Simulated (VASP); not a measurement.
These are PBE GGA, VASP's PBE PAW potentials (set 64) (plane waves; VASP) values and carry that method's errors.

The input files of a VASP run:

**POSCAR**
```
SiC
3.0573830
  0.0000000000   0.7030372053   0.7111532968
  0.7316119701   0.0000000000   0.7111532968
  0.7316119701   0.7030372053   0.0000000000
Si C
1 1
Cartesian
  0.0000000000   0.0000000000   0.0000000000
  0.3972623733   0.3515186027   0.3555766484
```

File KPOINTS:
```
Automatic mesh
0
Gamma
9 9 9
0 0 0
```

**INCAR**
```
ALGO = Normal
EDIFF = 1E-6
ENCUT = 520
GGA = PE
ISIF = 2
ISMEAR = 0
LASPH = .TRUE.
LCHARG = .FALSE.
LREAL = .FALSE.
LWAVE = .FALSE.
NELM = 100
PREC = Accurate
SIGMA = 0.05
SYSTEM = SiC
```

POTCAR, in this order: Si C (PBE.64 set). Program: vasp_std.

The run wrote:

**OSZICAR**
```
       N       E                     dE             d eps       ncg     rms          rms(c)
DAV:   1     0.451530553914E+01    0.45153E+01   -0.41616E+03  3416   0.842E+02
DAV:   2    -0.164580876903E+02   -0.20973E+02   -0.19884E+02  4728   0.108E+02
DAV:   3    -0.168152207065E+02   -0.35713E+00   -0.35713E+00  3776   0.174E+01
DAV:   4    -0.168163587251E+02   -0.11380E-02   -0.11380E-02  5360   0.107E+00
DAV:   5    -0.168163592748E+02   -0.54968E-06   -0.54968E-06  3888   0.173E-02    0.878E+00
DAV:   6    -0.150176221894E+02    0.17987E+01   -0.77369E+00  3520   0.157E+01    0.384E+00
DAV:   7    -0.149664386638E+02    0.51184E-01   -0.33427E-01  5472   0.414E+00    0.177E+00
DAV:   8    -0.149585615628E+02    0.78771E-02   -0.19213E-02  3352   0.128E+00    0.167E-01
DAV:   9    -0.149588461338E+02   -0.28457E-03   -0.88279E-04  5304   0.257E-01    0.105E-01
DAV:  10    -0.149589548182E+02   -0.10868E-03   -0.22224E-04  4512   0.118E-01    0.231E-02
DAV:  11    -0.149589563927E+02   -0.15744E-05   -0.36161E-05  4320   0.389E-02    0.687E-03
DAV:  12    -0.149589566697E+02   -0.27703E-06   -0.14148E-06  3040   0.105E-02
   1 F= -.14958957E+02 E0= -.14958957E+02  d E =-.171611E-13
```

### OUTCAR
```
------------------------ aborting loop because EDIFF is reached ----------------------------------------
  FORCE on cell =-STRESS in cart. coord.  units (eV):
  Direction    XX          YY          ZZ          XY          YZ          ZX
  --------------------------------------------------------------------------------------
  Total       -0.6740909      0.8860042      0.5635717      0.0000000     -0.7507497      0.0000000
  in kB      -51.6567636     67.8960480     43.1874820      0.0000000    -57.5312602      0.0000000
  external PRESSURE =      19.8089222 kB  Pullay stress =       0.0000000 kB
  volume of cell :       20.91
      direct lattice vectors                 reciprocal lattice vectors
     0.000000000  2.149454000  2.174268000    -0.223531821  0.232617213  0.229962452
     2.236818000  0.000000000  2.174268000     0.223531821 -0.232617213  0.229962452
     2.236818000  2.149454000  0.000000000     0.223531821  0.232617213 -0.229962452
  FREE ENERGIE OF THE ION-ELECTRON SYSTEM (eV)
  ---------------------------------------------------
  free  energy   TOTEN  =       -14.9589566697 eV

  energy  without entropy=      -14.9589566697  energy(sigma->0) =      -14.95895667
```
(Selected blocks of OUTCAR.)

The compound is SiC in the zinc blende structure. The cell was not relaxed at this level, atoms are displaced from their ideal sites.
